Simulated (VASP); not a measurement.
```xyz
4
Lattice="1.9072 -3.1407 0.0000 1.9072 3.1407 0.0000 0.0000 0.0000 5.7574" Properties=species:S:1:pos:R:3 pbc="T T T"
Mn     0.0000     0.0000     2.8787
Mn     0.0000     0.0000     0.0000
As     1.9072     1.0469     1.4393
As     2.0087    -1.0469     4.3180
```
Starting moments (μB, in the order of the record's atoms Mn Mn As As): 3.6 3.6 0.0 0.0.

Calculation: PBE GGA + U (Dudarev), VASP's PBE PAW potentials (set 64) (plane waves; VASP). Numerical set-up: 400 eV cut-off, 9×9×5 Γ-centred mesh, first-order Methfessel-Paxton smearing of 0.10 eV, potentials Mn_pv As, U − J: Mn 1.00 eV.

The moments were started parallel, and other spin orders were not tried in this run.

Q: What does the run give for the cell moment, energy per atom (σ→0), largest force, band gap (on the k-mesh) with the smallest direct gap where there is one?

A: 
```yaml
band gap (on the k-mesh): none (metal, semimetal or under 0.01 eV)
cell_moment: 7.07 μB
energy per atom (σ→0): -6.704 eV/atom
largest_force: 0.01209 Ha/bohr
```

Q: Give the moment on each site (PAW-sphere projection).

A: 
```json
[
 {"site": "Mn1", "moment (μB)": "3.61"},
 {"site": "Mn2", "moment (μB)": "3.61"},
 {"site": "As3", "moment (μB)": "-0.14"},
 {"site": "As4", "moment (μB)": "-0.14"}
]
```

Only differences to runs with the same potentials and settings are physical.

The compound is MnAs in the NiAs type structure. The cell was not relaxed at this level, atoms are displaced from their ideal sites. The run is one of a series of settings (LDAU = .TRUE., LDAUJ = 0 0, LDAUL = 2 -1, LDAUTYPE = 2, LDAUU = 1.0 0 against the base run), some of them coarse on purpose.
